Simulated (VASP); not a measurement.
VASP runs on FeNi$_{3}$ (space group Pm-3m) share one base input (PBEsol GGA, plane waves, VASP's PBE PAW potentials (set 64)) and change the settings named in each case.

**INCAR**
```
SYSTEM=FeNi3
PREC=Accurate; ENCUT=300; LREAL=.FALSE.
LASPH=.TRUE.
EDIFF=1E-6; NELM=100; ALGO=Normal
LMAXMIX=4
ISMEAR=-1; SIGMA=0.1
GGA=PS
ISPIN=2
ISIF=2
LWAVE=.FALSE.; LCHARG=.FALSE.; LORBIT=11
```

**POSCAR**
```
FeNi3
3.4640820
  1.0000000000   0.0000000000   0.0000000000
  0.0000000000   1.0000000000   0.0000000000
  0.0000000000   0.0000000000   1.0000000000
Fe Ni
1 3
Cart
  0.0000000000   0.0000000000   0.0000000000
  0.0000000000   0.5000000000   0.5000000000
  0.5000000000   0.0000000000   0.5000000000
  0.5000000000   0.5000000000   0.0000000000
```

File KPOINTS:
```
K-points
0
gamma
8 8 8
0 0 0
```

POTCAR, in this order: Fe Ni (PBE.64 set). Program: vasp_std. The INCAR's line for the spin-polarised start is left out here.

```tsv
change	E(σ→0) (eV/atom)	pressure (GPa)	moment (μB)	−TS (eV)
base run	-6.9168	4.57	4.63	-0.1077
IVDW = 11	?	?	?	?
KPOINTS 15×15×15 Γ-centred mesh	-6.9176	4.63	4.65	-0.1045
ISYM = 0	-6.9168	4.45	4.63	-0.1077
KPOINTS 8×8×8 Γ-centred mesh shifted by (0.5, 0.5, 0.5)	-6.9155	4.51	4.57	-0.1125
GGA = 91	?	?	?	?
ENCUT = 180	-5.7451	-245.76	4.16	-0.1283
EDIFF = 1E-03	-6.9168	4.90	4.63	-0.1079
```

Question: Fill in the missing entries.

Answer: 
- GGA = 91, E(σ→0) (eV/atom): -6.1901
- GGA = 91, pressure (GPa): 15.21
- GGA = 91, moment (μB): 4.54
- GGA = 91, −TS (eV): -0.1111
- IVDW = 11, E(σ→0) (eV/atom): -7.2344
- IVDW = 11, pressure (GPa): -1.74
- IVDW = 11, moment (μB): 4.63
- IVDW = 11, −TS (eV): -0.1077

Energies of different potentials or functionals have different zeros.  The run has a spin-polarised start.

The structure comes from a computed database's FeNi3 entry; how it stands against other phases isn't given here. The cell was not relaxed at this level, its lattice was scaled by up to 2.5 %. The spin order is the one that the start imposed; others were not tried in this run.
